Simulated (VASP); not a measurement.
# PtPb4 (Im-3m) in VASP: single point with r2SCAN

Aim: the single point of PtPb4 with r2SCAN.

Everything below comes from runs of VASP 6.6.1. Logs are shortened: lines on timing, memory, paths and dates and some standing lists are left out, and cuts for length are marked.

## Step 1: The cell of the first run

The structure is cubic, space group Im-3m (No. 229). Conventional cell: a = 6.597 Å, b = 6.597 Å, c = 6.597 Å, α = 90.00°, β = 90.00°, γ = 90.00°. Within 3.8 Å of Pb (site symmetry -3m) lie 2 Pt at 2.86 Å and 6 Pb at 3.30 Å. Pt (site symmetry m-3m) has 8 Pb at 2.86 Å within 3.8 Å.

## Step 2: Single point, r2SCAN

Input file POSCAR:

```
PtPb4
1.0
   -3.2987240000      3.2987240000      3.2987240000
    3.2987240000     -3.2987240000      3.2987240000
    3.2987240000      3.2987240000     -3.2987240000
Pb Pt
4 1
Direct
    0.5000000000      0.5000000000      0.5000000000
    0.5000000000      0.0000000000      0.0000000000
    0.0000000000      0.0000000000      0.5000000000
    0.0000000000      0.5000000000      0.0000000000
    0.0000000000      0.0000000000      0.0000000000
```

Input file INCAR.step1:

```
PREC = Accurate
ENCUT = 520
ISMEAR = -1
SIGMA = 0.1
LREAL = F
LASPH = T
NELM = 80
NBANDS = 41
GGA = PE
ALGO = Normal
EDIFF = 1E-4
LWAVE = T
LCHARG = F
```

Input file INCAR.step2:

```
PREC = Accurate
ENCUT = 520
EDIFF = 1E-7
ISMEAR = -1
SIGMA = 0.1
LREAL = F
LASPH = T
NELM = 80
ALGO = Normal
ISIF = 2
LWAVE = F
LCHARG = F
METAGGA = R2SCAN
LMIXTAU = T
NBANDS = 41
ISTART = 1
```

Input file KPOINTS:

```
regular mesh
0
Gamma
  7 7 7
```

Potentials or basis: VASP PAW PBE potentials, release 64 (Pb_d, Pt).

Launch:

```sh
$ cat potpaw_PBE.64/Pb_d/POTCAR potpaw_PBE.64/Pt/POTCAR > POTCAR
$ cp INCAR.step1 INCAR
$ mpirun -np 1 vasp_std > vasp.out
$ cp INCAR.step2 INCAR
$ mpirun -np 1 vasp_std > vasp.out
```

OUTCAR:

```text
PREC = Accurate
   ENCUT = 520
   EDIFF = 1E-7
   ISMEAR = -1
   LREAL = F
   LASPH = T
   NELM = 80
   ISIF = 2
   METAGGA = R2SCAN
   ISTART = 1

 ion  position               nearest neighbor table
   1  0.500  0.500  0.500-   5 2.86   5 2.86   4 3.30   2 3.30   2 3.30   4 3.30   3 3.30   3 3.30

   2  0.500  0.000  0.000-   5 2.86   5 2.86   4 3.30   1 3.30   1 3.30   3 3.30   3 3.30   4 3.30

   3  0.000  0.000  0.500-   5 2.86   5 2.86   4 3.30   1 3.30   2 3.30   4 3.30   2 3.30   1 3.30

   4  0.000  0.500  0.000-   5 2.86   5 2.86   3 3.30   1 3.30   2 3.30   3 3.30   1 3.30   2 3.30

   5  0.000  0.000  0.000-   1 2.86   2 2.86   3 2.86   4 2.86   3 2.86   4 2.86   2 2.86   1 2.86

  LATTYP: Found a body centered cubic cell.
 ALAT       =     6.5974480000

  Lattice vectors:

 A1 = (  -3.2987240000,   3.2987240000,   3.2987240000)
 A2 = (   3.2987240000,  -3.2987240000,   3.2987240000)
 A3 = (   3.2987240000,   3.2987240000,  -3.2987240000)

Analysis of symmetry for initial positions (statically):
=====================================================================
 Subroutine PRICEL returns:
 Original cell was already a primitive cell.

 Routine SETGRP: Setting up the symmetry group for a
 body centered cubic supercell.

 Subroutine GETGRP returns: Found 48 space group operations
 (whereof 48 operations were pure point group operations)
 out of a pool of 48 trial point group operations.

The static configuration has the point symmetry O_h .

Analysis of symmetry for dynamics (positions and initial velocities):
=====================================================================
 Subroutine PRICEL returns:
 Original cell was already a primitive cell.

 Routine SETGRP: Setting up the symmetry group for a
 body centered cubic supercell.

 Subroutine GETGRP returns: Found 48 space group operations
 (whereof 48 operations were pure point group operations)
 out of a pool of 48 trial point group operations.

The dynamic configuration has the point symmetry O_h .

 Subroutine INISYM returns: Found 48 space group operations
 (whereof 48 operations are pure point group operations),
 and found     1 'primitive' translations

----------------------------------------------------------------------------------------

                                     Primitive cell

  volume of cell :     143.5813

  direct lattice vectors                    reciprocal lattice vectors
    -3.298724000  3.298724000  3.298724000     0.000000000  0.151573760  0.151573760
     3.298724000 -3.298724000  3.298724000     0.151573760  0.000000000  0.151573760
     3.298724000  3.298724000 -3.298724000     0.151573760  0.151573760  0.000000000

  length of vectors
     5.713557568  5.713557568  5.713557568     0.214357667  0.214357667  0.214357667

  position of ions in fractional coordinates (direct lattice)
     0.500000000  0.500000000  0.500000000
     0.500000000  0.000000000  0.000000000
     0.000000000  0.000000000  0.500000000
     0.000000000  0.500000000  0.000000000
     0.000000000  0.000000000  0.000000000

  ion indices of the primitive-cell ions
   primitive index   ion index
                 1           1
                 2           2
                 3           3
                 4           4
                 5           5

----------------------------------------------------------------------------------------

 KPOINTS: regular mesh

Automatic generation of k-mesh.
 Grid dimensions read from file:
 generate k-points for:    7    7    7

 Generating k-lattice:

  Cartesian coordinates                     Fractional coordinates (reciprocal lattice)
     0.000000000  0.021653394  0.021653394     0.142857143  0.000000000  0.000000000
     0.021653394  0.000000000  0.021653394     0.000000000  0.142857143  0.000000000
     0.021653394  0.021653394  0.000000000     0.000000000  0.000000000  0.142857143

  Length of vectors
     0.030622524  0.030622524  0.030622524

  Shift w.r.t. Gamma in fractional coordinates (k-lattice)
     0.000000000  0.000000000  0.000000000

 Subroutine IBZKPT returns following result:
 ===========================================

 Found     20 irreducible k-points:

 Following reciprocal coordinates:
            Coordinates               Weight
  0.000000  0.000000  0.000000      1.000000
  0.142857  0.000000  0.000000     12.000000
  0.285714  0.000000  0.000000     12.000000
  0.428571  0.000000  0.000000     12.000000
  0.142857  0.142857  0.000000     24.000000
  0.285714  0.142857  0.000000     48.000000
[... 12 lines left out ...]
 -0.428571 -0.428571  0.285714      8.000000
 -0.428571  0.428571  0.428571      6.000000
   k-points           NKPTS =     20   k-points in BZ     NKDIM =     20   number of bands    NBANDS=     41
   number of dos      NEDOS =    301   number of ions     NIONS =      5
   total plane-waves  NPLWV =  74088
   dimension x,y,z NGX =    42 NGY =   42 NGZ =   42
   dimension x,y,z NGXF=    84 NGYF=   84 NGZF=   84
   ions per type =               4   1
   NGX,Y,Z   is equivalent  to a cutoff of  12.22, 12.22, 12.22 a.u.
   NGXF,Y,Z  is equivalent  to a cutoff of  24.44, 24.44, 24.44 a.u.
 SYSTEM =  unknown system
   PREC   = accura    normal or accurate (medium, high low for compatibility)
   ISTART =      1    job   : 0-new  1-cont  2-samecut
   ICHARG =      0    charge: 1-file 2-atom 10-const
   ISPIN  =      1    spin polarized calculation?
   LNONCOLLINEAR =      F non collinear calculations
   LSORBIT =      F    spin-orbit coupling
   LASPH  =      T    aspherical Exc in radial PAW
   ENCUT  =  520.0 eV  38.22 Ry    6.18 a.u.  10.62 10.62 10.62*2*pi/ulx,y,z
   NELM   =     80;   NELMIN=  2; NELMDL=  0     # of ELM steps
   EDIFF  = 0.1E-06   stopping-criterion for ELM
   LREAL  =      F    real-space projection
   EDIFFG = 0.1E-05   stopping-criterion for IOM
   NSW    =      0    number of steps for IOM
   IBRION =     -1    ionic relax: 0-MD 1-quasi-New 2-CG
   NFREE  =      0    steps in history (QN), initial steepest desc. (CG)
   ISIF   =      2    stress and relaxation
   ISYM   =      2    0-nonsym 1-usesym 2-fastsym
   POTIM  = 0.5000    time-step for ionic-motion
   TEBEG  =    0.0;   TEEND  =   0.0 temperature during run
   PSTRESS=    0.0 pullay stress
   NELECT =      66.0000    total number of electrons
   NUPDOWN=      -1.0000    fix difference up-down
   EMIN   =  10.00;   EMAX   =-10.00  energy-range for DOS
   EFERMI =   0.00;   METHOD = LEGACY
   ISMEAR =    -1;   SIGMA  =   0.10  broadening in eV -4-tet -1-fermi 0-gaus
   EFERMI_NEDOS =   21; number of points for ismear=-14 and -15
   IALGO  =     38    algorithm
   IMIX   =      4    mixing-type and parameters
     AMIX     =   0.40;   BMIX     =  1.00
     AMIX_MAG =   1.60;   BMIX_MAG =  1.00
  volume/ion in A,a.u.               =      28.72       193.79
  Fermi-wavevector in a.u.,A,eV,Ry     =   1.263446  2.387568 21.718938  1.596297
  Thomas-Fermi vector in A             =   2.396803
   LORBIT       =      0    0 simple, 1 ext, 2 COOP (PROOUT), +10 PAW based schemes
   METAGGA = R2SCAN    functional components
   LHFCALC =     F    Hartree Fock is set to
   AEXX    =    0.0000 exact exchange contribution
   IVDW    =     0    specifies the selected vdW correction
   LEPSILON=     F    determine dielectric tensor
   LRPA    =     F    only Hartree local field effects (RPA)
 non-spin polarized calculation
  energy-cutoff  :      520.00
  volume of cell :      143.58
 maximum number of plane-waves:      3925
   NGX = 21   NGY = 21   NGZ = 21

 number of electron      65.9999971 magnetization

 Free energy of the ion-electron system (eV)
  ---------------------------------------------------
  ext. energy  EPLUGINS =         0.00000000
  ---------------------------------------------------
  free energy    TOTEN  =      -276.02942623 eV

  energy without entropy =     -275.92380055  energy(sigma->0) =     -275.97661339

 E-fermi :   6.8992     XC(G=0): -10.8993

 val. band max:        6.8871389226   @ k =   0.2857   0.1429   0.0000
 cond. band min:       6.9515180874   @ k =   0.2857   0.1429   0.1429
 fundamental gap:      0.0643791648
 Fermi energy:         6.8992316544

 k-point     1 :       0.0000    0.0000    0.0000
  band No.  band energies     occupation
      1     -11.0175      2.00000
      2     -11.0175      2.00000
      3     -10.9233      2.00000
      4     -10.8288      2.00000
      5     -10.8288      2.00000
      6     -10.8099      2.00000
[... 33 lines left out ...]
     40      11.1522      0.00000
     41      11.1522      0.00000

 k-point     2 :       0.1429    0.0000    0.0000
  band No.  band energies     occupation
      1     -11.0050      2.00000
      2     -10.9862      2.00000
      3     -10.9038      2.00000
      4     -10.8181      2.00000
      5     -10.8175      2.00000
      6     -10.8119      2.00000
[... 33 lines left out ...]
     40      11.3766      0.00000
     41      11.3850      0.00000

 k-point     3 :       0.2857    0.0000    0.0000
  band No.  band energies     occupation
      1     -10.9711      2.00000
      2     -10.8968      2.00000
      3     -10.8558      2.00000
      4     -10.8410      2.00000
      5     -10.7861      2.00000
      6     -10.7646      2.00000
[... 33 lines left out ...]
     40      12.1471      0.00000
     41      12.6396      0.00000

 k-point     4 :       0.4286    0.0000    0.0000
  band No.  band energies     occupation
      1     -10.9257      2.00000
      2     -10.8793      2.00000
      3     -10.8022      2.00000
      4     -10.7651      2.00000
      5     -10.7393      2.00000
      6     -10.7265      2.00000
[... 649 lines left out ...]
     40      13.1048      0.00000
     41      13.5317      0.00000

 k-point    19 :      -0.4286   -0.4286    0.2857
  band No.  band energies     occupation
      1     -10.9543      2.00000
      2     -10.9543      2.00000
      3     -10.9535      2.00000
      4     -10.8021      2.00000
      5     -10.7935      2.00000
      6     -10.7935      2.00000
[... 33 lines left out ...]
     40      12.8250      0.00000
     41      12.8250      0.00000

 k-point    20 :      -0.4286    0.4286    0.4286
  band No.  band energies     occupation
      1     -10.9840      2.00000
      2     -10.9677      2.00000
      3     -10.9677      2.00000
      4     -10.8126      2.00000
      5     -10.8015      2.00000
      6     -10.8015      2.00000
[... 33 lines left out ...]
     40      13.2008      0.00000
     41      13.7805      0.00000

------------------------ aborting loop because EDIFF is reached ----------------------------------------

  FORCE on cell =-STRESS in cart. coord.  units (eV):
  Direction    XX          YY          ZZ          XY          YZ          ZX
  --------------------------------------------------------------------------------------
  -------------------------------------------------------------------------------------
  Total        3.4194450      3.4194450      3.4194450      0.0000000      0.0000000     -0.0000000
  in kB       38.1564776     38.1564776     38.1564776      0.0000000      0.0000000     -0.0000000
  external PRESSURE =      38.1564776 kB  Pullay stress =       0.0000000 kB

 VOLUME and BASIS-vectors are now :
 -----------------------------------------------------------------------------
  energy-cutoff  :      520.00
  volume of cell :      143.58
      direct lattice vectors                 reciprocal lattice vectors
    -3.298724000  3.298724000  3.298724000     0.000000000  0.151573760  0.151573760
     3.298724000 -3.298724000  3.298724000     0.151573760  0.000000000  0.151573760
     3.298724000  3.298724000 -3.298724000     0.151573760  0.151573760  0.000000000

 POSITION                                       TOTAL-FORCE (eV/Angst)
 -----------------------------------------------------------------------------------
      1.64936      1.64936      1.64936        -0.000000      0.000000     -0.000000
     -1.64936      1.64936      1.64936         0.000000     -0.000000      0.000000
      1.64936      1.64936     -1.64936        -0.000000     -0.000000      0.000000
      1.64936     -1.64936      1.64936        -0.000000      0.000000      0.000000
      0.00000      0.00000      0.00000        -0.000000     -0.000000      0.000000
 -----------------------------------------------------------------------------------
    total drift:                               -0.000000     -0.000000      0.000000

  FREE ENERGIE OF THE ION-ELECTRON SYSTEM (eV)
  ---------------------------------------------------
  free  energy   TOTEN  =      -276.0294262278 eV

  energy  without entropy=     -275.9238005510  energy(sigma->0) =     -275.97661339
```

Run time: 6.6 min. Hardware: 1 thread of Intel Xeon Platinum 8375C at 2.90GHz (Ice Lake), shared host; peak memory 0.33 GiB.

What came out:

| Property | Result |
| --- | --- |
| Free energy | -276.0294 eV |
| Pressure | 3.8 GPa |
| Band gap on the k mesh | zero (bands 33 and 34 overlap by 2.76 eV) |

Levels at points of the mesh, in eV from the Fermi level:
| k point | band 31 | band 32 | band 33 | band 34 | band 35 | band 36 |
| --- | --- | --- | --- | --- | --- | --- |
| (0.00, 0.00, 0.00) | -2.05 | -2.05 | -1.70 | -1.70 | -1.70 | 0.34 |

Caveat: the cell stands under pressure; the PAW data sets were made with another functional, which shifts forces and pressure a little; spin-orbit coupling is left out, which moves the levels of the heavy elements.
